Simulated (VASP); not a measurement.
Input of a VASP 6.6.1 run:

The input INCAR:

```
SYSTEM = Ga2AsN
ALGO = Normal
EDIFF = 1E-6
ENCUT = 520
GGA = PS
ISIF = 2
ISMEAR = 0
KPAR = 8
LASPH = .True.
LCHARG = .False.
LREAL = .False.
LWAVE = .False.
NELM = 60
PREC = Accurate
SIGMA = 0.02
```

File KPOINTS:

```
k-points
0
Gamma
  4 4 4
  0 0 0
```

Contents of POSCAR:

```
Ga2AsN
1.0
   -2.5642958300     -5.1285916600      2.5642958300
    2.5642958300      2.5642958300      5.1285916600
   -5.1285916600      5.1285916600      0.0000000000
Ga N As
8 4 4
Direct
    0.0000000000      0.0000000000      0.0000000000
    0.0000000000      0.0000000000      0.5000000000
    0.5000000000      0.2500000000      0.3750000000
    0.0000000000      0.5000000000      0.2500000000
    0.5000000000      0.7500000000      0.1250000000
    0.5000000000      0.2500000000      0.8750000000
    0.0000000000      0.5000000000      0.7500000000
    0.5000000000      0.7500000000      0.6250000000
    0.1250000000      0.1875000000      0.2812500000
    0.6250000000      0.4375000000      0.1562500000
    0.1250000000      0.1875000000      0.7812500000
    0.6250000000      0.4375000000      0.6562500000
    0.1250000000      0.6875000000      0.0312500000
    0.1250000000      0.6875000000      0.5312500000
    0.6250000000      0.9375000000      0.4062500000
    0.6250000000      0.9375000000      0.9062500000
```

The input KPOINTS_OPT:

```
path XGY,LGZ,NGM,RG
15
line-mode
reciprocal
 0.0000000000  0.0000000000 -0.5000000000  X
 0.0000000000  0.0000000000  0.0000000000  G

 0.0000000000  0.0000000000  0.0000000000  G
 0.0000000000  0.5000000000  0.0000000000  Y

 0.0000000000  0.5000000000 -0.5000000000  L
 0.0000000000  0.0000000000  0.0000000000  G

 0.0000000000  0.0000000000  0.0000000000  G
 0.5000000000 -0.5000000000  0.0000000000  Z

 0.5000000000 -0.5000000000 -0.5000000000  N
 0.0000000000  0.0000000000  0.0000000000  G

 0.0000000000  0.0000000000  0.0000000000  G
 0.5000000000  0.0000000000  0.0000000000  M

 0.5000000000  0.0000000000 -0.5000000000  R
 0.0000000000  0.0000000000  0.0000000000  G
```

Potentials or basis: VASP PAW PBE potentials, release 64 (Ga_d, N, As).

The run is started by

```sh
$ cat potpaw_PBE.64/Ga_d/POTCAR potpaw_PBE.64/N/POTCAR potpaw_PBE.64/As/POTCAR > POTCAR
$ mpirun -np 8 vasp_std > vasp.out
```

(1) Estimate the pressure.

(2) What does it give for the largest force?

(3) What does it give for the band gap on the k mesh?

(4) Predict the band gap along the path.

Results:

(1) 4.3 GPa.

(2) 4.952 eV/Å.

(3) 0.67 eV.

(4) 0.67 eV.

Caveat: the PAW data sets were made with another functional, which shifts forces and pressure a little.

Timing: the PBEsol band structure behind this (16 atoms in its input) took 9.8 min on 8 MPI ranks of AMD EPYC 7R13 (Zen 3). The host was shared with other jobs, which can slow a run.
